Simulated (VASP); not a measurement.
A run of VASP 6.6.1:

File INCAR:

```
SYSTEM = YbTl
PREC = Accurate ; ENCUT = 600
EDIFF = 1E-6 ; ISMEAR = 0
SIGMA = 0.1 ; LREAL = .FALSE.
LASPH = .TRUE. ; NELM = 100
ALGO = Normal ; ISIF = 3
LWAVE = .FALSE. ; LCHARG = .FALSE.
GGA = PE ; IBRION = 2
NSW = 100 ; EDIFFG = -0.005
```

The input KPOINTS:

```
Automatic mesh
0
G
  12 12 12
  0 0 0
```

File POSCAR:

```
YbTl
1.0
    3.8259989986      0.0000000000      0.0000000000
    0.0000000000      3.8259989986      0.0000000000
    0.0000000000      0.0000000000      3.8259989986
Yb Tl
1 1
Direct
    0.0000000000      0.0000000000      0.0000000000
    0.5000000000      0.5000000000      0.5000000000
```

Potentials or basis: VASP PAW PBE potentials, release 64 (Yb, Tl_d).

Run with:

```sh
$ cat potpaw_PBE.64/Yb/POTCAR potpaw_PBE.64/Tl_d/POTCAR > POTCAR
$ mpirun -np 1 vasp_std > vasp.out
```

Hardware: 1 thread of Intel(R) Xeon(R) 6975P-C (Granite Rapids), on a shared host.

Task: Estimate the wall time of this run.

Result: It took 9 min on 1 thread of Intel(R) Xeon(R) 6975P-C (Granite Rapids), with other jobs on the host, peak memory 0.31 GiB. Counts: scf iterations 200, k points 84, ion steps 15.
